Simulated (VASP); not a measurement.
# TlS (F-43m) in VASP: further runs

Runs on TlS. Level: PBE. Tasks: single point.

Program: VASP 6.6.1. These are calculated values, not measurements. Logs are shortened: lines on timing, memory, paths and dates and some standing lists are left out, and cuts for length are marked.

## 1. The cell of the first run

Symmetry: F-43m, No. 216, cubic system. Conventional cell: a = 6.478 Å, b = 6.478 Å, c = 6.478 Å, α = 90.00°, β = 90.00°, γ = 90.00°. Within 3.7 Å of Tl (site symmetry -43m) lie 4 S at 2.81 Å. S (site symmetry -43m) has 4 Tl at 2.81 Å within 3.7 Å.

The cell was generated, and may not be a known phase.

## 2. Single point, PBE

The input, INCAR:

```
SYSTEM = TlS
PREC = Accurate
ENCUT = 500
EDIFF = 1E-6
ISMEAR = 0
SIGMA = 0.1
LREAL = .False.
LASPH = .True.
NELM = 120
ALGO = Normal
ISIF = 2
LWAVE = .False.
LCHARG = .False.
GGA = PE
NBANDS = 16
GGA_COMPAT = .False.
```

The input, KPOINTS:

```
regular mesh
0
Gamma
  16 16 16
  0 0 0
```

The input, POSCAR:

```
TlS
1.0
    0.0000000000      3.2391811722      3.2391811722
    3.2391811722      0.0000000000      3.2391811722
    3.2391811722      3.2391811722      0.0000000000
Tl S
1 1
Direct
    0.7500000000      0.7500000000      0.7500000000
    0.0000000000      0.0000000000      0.0000000000
```

Potentials or basis: VASP PAW PBE potentials, release 64 (Tl_d, S).

The run is started by

```
$ cat potpaw_PBE.64/Tl_d/POTCAR potpaw_PBE.64/S/POTCAR > POTCAR
$ mpirun -np 1 vasp_std > vasp.out
```

OUTCAR:

```text
SYSTEM = TlS
   PREC = Accurate
   ENCUT = 500
   EDIFF = 1E-6
   ISMEAR = 0
   LREAL = .False.
   LASPH = .True.
   NELM = 120
   ISIF = 2
   GGA = PE

 ion  position               nearest neighbor table
   1  0.750  0.750  0.750-   2 2.81   2 2.81   2 2.81   2 2.81
   2  0.000  0.000  0.000-   1 2.81   1 2.81   1 2.81   1 2.81

  LATTYP: Found a face centered cubic cell.
 ALAT       =     6.4783623444

  Lattice vectors:

 A1 = (   0.0000000000,   3.2391811722,   3.2391811722)
 A2 = (   3.2391811722,   0.0000000000,   3.2391811722)
 A3 = (   3.2391811722,   3.2391811722,   0.0000000000)

Analysis of symmetry for initial positions (statically):
=====================================================================
 Subroutine PRICEL returns:
 Original cell was already a primitive cell.

 Routine SETGRP: Setting up the symmetry group for a
 face centered cubic supercell.

 Subroutine GETGRP returns: Found 24 space group operations
 (whereof 24 operations were pure point group operations)
 out of a pool of 48 trial point group operations.

The static configuration has the point symmetry T_d .

Analysis of symmetry for dynamics (positions and initial velocities):
=====================================================================
 Subroutine PRICEL returns:
 Original cell was already a primitive cell.

 Routine SETGRP: Setting up the symmetry group for a
 face centered cubic supercell.

 Subroutine GETGRP returns: Found 24 space group operations
 (whereof 24 operations were pure point group operations)
 out of a pool of 48 trial point group operations.

The dynamic configuration has the point symmetry T_d .

 Subroutine INISYM returns: Found 24 space group operations
 (whereof 24 operations are pure point group operations),
 and found     1 'primitive' translations

----------------------------------------------------------------------------------------

                                     Primitive cell

  volume of cell :      67.9729

  direct lattice vectors                    reciprocal lattice vectors
     0.000000000  3.239181172  3.239181172    -0.154359998  0.154359998  0.154359998
     3.239181172  0.000000000  3.239181172     0.154359998 -0.154359998  0.154359998
     3.239181172  3.239181172  0.000000000     0.154359998  0.154359998 -0.154359998

  length of vectors
     4.580893945  4.580893945  4.580893945     0.267359360  0.267359360  0.267359360

  position of ions in fractional coordinates (direct lattice)
     0.750000000  0.750000000  0.750000000
     0.000000000  0.000000000  0.000000000

  ion indices of the primitive-cell ions
   primitive index   ion index
                 1           1
                 2           2

----------------------------------------------------------------------------------------

 KPOINTS: regular mesh

Automatic generation of k-mesh.
 Grid dimensions read from file:
 generate k-points for:   16   16   16

 Generating k-lattice:

  Cartesian coordinates                     Fractional coordinates (reciprocal lattice)
    -0.009647500  0.009647500  0.009647500     0.062500000  0.000000000  0.000000000
     0.009647500 -0.009647500  0.009647500     0.000000000  0.062500000  0.000000000
     0.009647500  0.009647500 -0.009647500     0.000000000  0.000000000  0.062500000

  Length of vectors
     0.016709960  0.016709960  0.016709960

  Shift w.r.t. Gamma in fractional coordinates (k-lattice)
     0.000000000  0.000000000  0.000000000

 Subroutine IBZKPT returns following result:
 ===========================================

 Found    145 irreducible k-points:

 Following reciprocal coordinates:
            Coordinates               Weight
  0.000000  0.000000  0.000000      1.000000
  0.062500  0.000000  0.000000      8.000000
  0.125000  0.000000  0.000000      8.000000
  0.187500  0.000000  0.000000      8.000000
  0.250000  0.000000  0.000000      8.000000
  0.312500  0.000000  0.000000      8.000000
[... 16 lines left out ...]
 -0.125000  0.062500  0.000000     24.000000
 -0.062500  0.062500  0.000000     12.000000
 [... further k-points ...]
   k-points           NKPTS =    145   k-points in BZ     NKDIM =    145   number of bands    NBANDS=     16
   number of dos      NEDOS =    301   number of ions     NIONS =      2
   total plane-waves  NPLWV =  46656
   dimension x,y,z NGX =    36 NGY =   36 NGZ =   36
   dimension x,y,z NGXF=    72 NGYF=   72 NGZF=   72
   ions per type =               1   1
   NGX,Y,Z   is equivalent  to a cutoff of  13.06, 13.06, 13.06 a.u.
   NGXF,Y,Z  is equivalent  to a cutoff of  26.13, 26.13, 26.13 a.u.
 SYSTEM =  TlS
   PREC   = accura    normal or accurate (medium, high low for compatibility)
   ISTART =      0    job   : 0-new  1-cont  2-samecut
   ICHARG =      2    charge: 1-file 2-atom 10-const
   ISPIN  =      1    spin polarized calculation?
   LNONCOLLINEAR =      F non collinear calculations
   LSORBIT =      F    spin-orbit coupling
   LASPH  =      T    aspherical Exc in radial PAW
   ENCUT  =  500.0 eV  36.75 Ry    6.06 a.u.   8.35  8.35  8.35*2*pi/ulx,y,z
   NELM   =    120;   NELMIN=  2; NELMDL= -5     # of ELM steps
   EDIFF  = 0.1E-05   stopping-criterion for ELM
   LREAL  =      F    real-space projection
   EDIFFG = 0.1E-04   stopping-criterion for IOM
   NSW    =      0    number of steps for IOM
   IBRION =     -1    ionic relax: 0-MD 1-quasi-New 2-CG
   NFREE  =      0    steps in history (QN), initial steepest desc. (CG)
   ISIF   =      2    stress and relaxation
   ISYM   =      2    0-nonsym 1-usesym 2-fastsym
   POTIM  = 0.5000    time-step for ionic-motion
   TEBEG  =    0.0;   TEEND  =   0.0 temperature during run
   PSTRESS=    0.0 pullay stress
   NELECT =      19.0000    total number of electrons
   NUPDOWN=      -1.0000    fix difference up-down
   EMIN   =  10.00;   EMAX   =-10.00  energy-range for DOS
   EFERMI =   0.00;   METHOD = LEGACY
   ISMEAR =     0;   SIGMA  =   0.10  broadening in eV -4-tet -1-fermi 0-gaus
   EFERMI_NEDOS =   21; number of points for ismear=-14 and -15
   IALGO  =     38    algorithm
   IMIX   =      4    mixing-type and parameters
     AMIX     =   0.40;   BMIX     =  1.00
     AMIX_MAG =   1.60;   BMIX_MAG =  1.00
  volume/ion in A,a.u.               =      33.99       229.35
  Fermi-wavevector in a.u.,A,eV,Ry     =   1.070403  2.022769 15.589057  1.145763
  Thomas-Fermi vector in A             =   2.206112
   LORBIT       =      0    0 simple, 1 ext, 2 COOP (PROOUT), +10 PAW based schemes
   GGA     = PE    functional components
   LHFCALC =     F    Hartree Fock is set to
   AEXX    =    0.0000 exact exchange contribution
   IVDW    =     0    specifies the selected vdW correction
   LEPSILON=     F    determine dielectric tensor
   LRPA    =     F    only Hartree local field effects (RPA)
 non-spin polarized calculation
 Gauss-broadening in eV      SIGMA  =   0.10
  energy-cutoff  :      500.00
  volume of cell :       67.97
 maximum number of plane-waves:      1759
 NGX is ok and might be reduce to    36
   NGX = 17   NGY = 17   NGZ = 17

 number of electron      19.0000004 magnetization

 Free energy of the ion-electron system (eV)
  ---------------------------------------------------
  ext. energy  EPLUGINS =         0.00000000
  ---------------------------------------------------
  free energy    TOTEN  =        -6.53691281 eV

  energy without entropy =       -6.53043204  energy(sigma->0) =       -6.53367242

 E-fermi :   2.7912     XC(G=0):  -8.0308

 val. band max:        2.7907756654   @ k =   0.5000   0.2500   0.1250
 cond. band min:       2.7985222260   @ k =   0.3750   0.3125   0.0625
 fundamental gap:      0.0077465606
 Fermi energy:         2.7912168518

 k-point     1 :       0.0000    0.0000    0.0000
  band No.  band energies     occupation
      1     -10.0436      2.00000
      2      -8.3402      2.00000
      3      -8.3402      2.00000
      4      -8.3402      2.00000
      5      -8.1996      2.00000
      6      -8.1996      2.00000
[... 8 lines left out ...]
     15      12.0655      0.00000
     16      12.0655      0.00000

 k-point     2 :       0.0625    0.0000    0.0000
  band No.  band energies     occupation
      1     -10.0376      2.00000
      2      -8.3382      2.00000
      3      -8.3382      2.00000
      4      -8.3262      2.00000
      5      -8.1996      2.00000
      6      -8.1996      2.00000
[... 8 lines left out ...]
     15      11.8595      0.00000
     16      11.8595      0.00000

 k-point     3 :       0.1250    0.0000    0.0000
  band No.  band energies     occupation
      1     -10.0212      2.00000
      2      -8.3329      2.00000
      3      -8.3329      2.00000
      4      -8.2841      2.00000
      5      -8.1995      2.00000
      6      -8.1995      2.00000
[... 8 lines left out ...]
     15      11.5372      0.00000
     16      11.5372      0.00000

 k-point     4 :       0.1875    0.0000    0.0000
  band No.  band energies     occupation
      1      -9.9983      2.00000
      2      -8.3254      2.00000
      3      -8.3254      2.00000
      4      -8.2141      2.00000
      5      -8.1988      2.00000
      6      -8.1988      2.00000
[... 8 lines left out ...]
     15      11.3180      0.00000
     16      11.3180      0.00000

 k-point     5 :       0.2500    0.0000    0.0000
  band No.  band energies     occupation
      1      -9.9738      2.00000
      2      -8.3175      2.00000
      3      -8.3175      2.00000
      4      -8.1970      2.00000
      5      -8.1970      2.00000
      6      -8.1195      2.00000
[... 8 lines left out ...]
     15      11.2707      0.00000
     16      11.2707      0.00000

 k-point     6 :       0.3125    0.0000    0.0000
  band No.  band energies     occupation
      1      -9.9520      2.00000
      2      -8.3107      2.00000
      3      -8.3107      2.00000
      4      -8.1939      2.00000
      5      -8.1939      2.00000
      6      -8.0097      2.00000
[... 8 lines left out ...]
     15      11.4199      0.00000
     16      11.4199      0.00000

 k-point     7 :       0.3750    0.0000    0.0000
  band No.  band energies     occupation
      1      -9.9357      2.00000
      2      -8.3059      2.00000
      3      -8.3059      2.00000
      4      -8.1902      2.00000
      5      -8.1902      2.00000
      6      -7.9022      2.00000
[... 8 lines left out ...]
     15      11.7493      0.00000
     16      11.7493      0.00000

 k-point     8 :       0.4375    0.0000    0.0000
  band No.  band energies     occupation
      1      -9.9258      2.00000
      2      -8.3033      2.00000
      3      -8.3033      2.00000
      4      -8.1872      2.00000
      5      -8.1872      2.00000
      6      -7.8216      2.00000
[... 8 lines left out ...]
     15      12.1791      0.00000
     16      12.1791      0.00000

 k-point     9 :       0.5000    0.0000    0.0000
  band No.  band energies     occupation
      1      -9.9226      2.00000
      2      -8.3024      2.00000
      3      -8.3024      2.00000
      4      -8.1861      2.00000
      5      -8.1861      2.00000
      6      -7.7914      2.00000
[... 8 lines left out ...]
     15      12.4383      0.00000
     16      12.4385      0.00000
[... 172 lines left out ...]
 k-point    19 :      -0.3750    0.0625    0.0000
  band No.  band energies     occupation
      1      -9.9296      2.00000
      2      -8.3033      2.00000
      3      -8.3025      2.00000
      4      -8.1919      2.00000
      5      -8.1882      2.00000
      6      -7.8612      2.00000
[... 8 lines left out ...]
     15      11.5851      0.00000
     16      12.1837      0.00000

 k-point    20 :      -0.3125    0.0625    0.0000
  band No.  band energies     occupation
      1      -9.9434      2.00000
      2      -8.3081      2.00000
      3      -8.3057      2.00000
      4      -8.1963      2.00000
      5      -8.1908      2.00000
      6      -7.9617      2.00000
[... 8 lines left out ...]
     15      11.1974      0.00000
     16      11.8709      0.00000

 k-point    21 :      -0.2500    0.0625    0.0000
  band No.  band energies     occupation
      1      -9.9631      2.00000
      2      -8.3150      2.00000
      3      -8.3111      2.00000
      4      -8.1997      2.00000
      5      -8.1940      2.00000
      6      -8.0722      2.00000
[... 8 lines left out ...]
     15      10.9875      0.00000
     16      11.6441      0.00000

 k-point    22 :      -0.1875    0.0625    0.0000
  band No.  band energies     occupation
      1      -9.9864      2.00000
      2      -8.3230      2.00000
      3      -8.3182      2.00000
      4      -8.2014      2.00000
      5      -8.1987      2.00000
      6      -8.1708      2.00000
[... 8 lines left out ...]
     15      10.9770      0.00000
     16      11.4879      0.00000

 k-point    23 :      -0.1250    0.0625    0.0000
  band No.  band energies     occupation
      1     -10.0097      2.00000
      2      -8.3307      2.00000
      3      -8.3259      2.00000
      4      -8.2534      2.00000
      5      -8.2016      2.00000
      6      -8.1966      2.00000
[... 8 lines left out ...]
     15      11.1517      0.00000
     16      11.5285      0.00000

 k-point    24 :      -0.0625    0.0625    0.0000
  band No.  band energies     occupation
      1     -10.0282      2.00000
      2      -8.3362      2.00000
      3      -8.3331      2.00000
      4      -8.3039      2.00000
      5      -8.2008      2.00000
      6      -8.1984      2.00000
[... 8 lines left out ...]
     15      11.4717      0.00000
     16      11.7706      0.00000

 [... further k-points ...]

------------------------ aborting loop because EDIFF is reached ----------------------------------------

  FORCE on cell =-STRESS in cart. coord.  units (eV):
  Direction    XX          YY          ZZ          XY          YZ          ZX
  --------------------------------------------------------------------------------------
  -------------------------------------------------------------------------------------
  Total       -0.0289937     -0.0289937     -0.0289937      0.0000000     -0.0000000     -0.0000000
  in kB       -0.6834053     -0.6834053     -0.6834053      0.0000000     -0.0000000     -0.0000000
  external PRESSURE =      -0.6834053 kB  Pullay stress =       0.0000000 kB

 VOLUME and BASIS-vectors are now :
 -----------------------------------------------------------------------------
  energy-cutoff  :      500.00
  volume of cell :       67.97
      direct lattice vectors                 reciprocal lattice vectors
     0.000000000  3.239181172  3.239181172    -0.154359998  0.154359998  0.154359998
     3.239181172  0.000000000  3.239181172     0.154359998 -0.154359998  0.154359998
     3.239181172  3.239181172  0.000000000     0.154359998  0.154359998 -0.154359998

 POSITION                                       TOTAL-FORCE (eV/Angst)
 -----------------------------------------------------------------------------------
      4.85877      4.85877      4.85877        -0.000000      0.000000     -0.000000
      0.00000      0.00000      0.00000         0.000000     -0.000000      0.000000
 -----------------------------------------------------------------------------------
    total drift:                               -0.000000     -0.000000     -0.000000

  FREE ENERGIE OF THE ION-ELECTRON SYSTEM (eV)
  ---------------------------------------------------
  free  energy   TOTEN  =        -6.5369128090 eV

  energy  without entropy=       -6.5304320409  energy(sigma->0) =       -6.53367242
```

It took 97 s on 1 thread of Intel Xeon 8481C, shared host; peak memory 0.3 GiB.

Results:

```
Free energy            : -6.5369 eV
Pressure               : -0.1 GPa
Band gap on the k mesh : zero (an odd number of electrons rules out a gap without spin polarisation)
```

Caveat: spin-orbit coupling is left out, which moves the levels of the heavy elements; an odd number of electrons without spin polarisation forces a metal; a magnetic or distorted state may lie lower.

## 3. Single point, PBE

This run uses another cell than the first one, of 33.73 Å³/atom.

INCAR is that of step 2.

The input, KPOINTS:

```
Automatic mesh
0
Gamma
  6 6 6
  0 0 0
```

The input, POSCAR:

```
TlS
1.0
    0.0000000000      3.2310106174      3.2310106174
    3.2310106174      0.0000000000      3.2310106174
    3.2310106174      3.2310106174      0.0000000000
Tl S
1 1
Direct
    0.2500000000      0.2500000000      0.2500000000
    0.0000000000      0.0000000000      0.0000000000
```

Potentials or basis: VASP PAW PBE potentials, release 64 (Tl_d, S).

The run is started by

```
$ cat potpaw_PBE.64/Tl_d/POTCAR potpaw_PBE.64/S/POTCAR > POTCAR
$ mpirun -np 1 vasp_std > vasp.out
```

Run time: 22 s. Hardware: 1 thread of Intel Xeon 8481C, shared host; peak memory 0.21 GiB.

It converged, with:

- Free energy: -6.5452 eV
- Pressure: 0.1 GPa
- Band gap on the k mesh: zero (an odd number of electrons rules out a gap without spin polarisation)

Levels at points of the mesh, in eV from the Fermi level:
| k point | band 6 | band 7 | band 8 | band 9 | band 10 | band 11 | band 12 | band 13 | band 14 | band 15 |
| --- | --- | --- | --- | --- | --- | --- | --- | --- | --- | --- |
| (0.00, 0.00, 0.00) | -10.87 | -3.62 | -1.61 | -1.61 | -1.61 | 3.98 | 3.98 | 3.98 | 6.64 | 9.41 |
| (0.50, 0.00, 0.00) | -10.46 | -6.00 | -2.09 | -2.09 | -0.91 | 4.49 | 4.58 | 4.58 | 7.98 | 9.78 |
| (0.50, 0.50, 0.00) | -10.32 | -6.20 | -2.79 | -2.79 | 0.41 | 1.88 | 6.52 | 6.68 | 6.68 | 10.20 |

Caveat: spin-orbit coupling is left out, which moves the levels of the heavy elements; an odd number of electrons without spin polarisation forces a metal; a magnetic or distorted state may lie lower.

The gap in the log of VASP goes by the Fermi energy; the results here count the filled bands.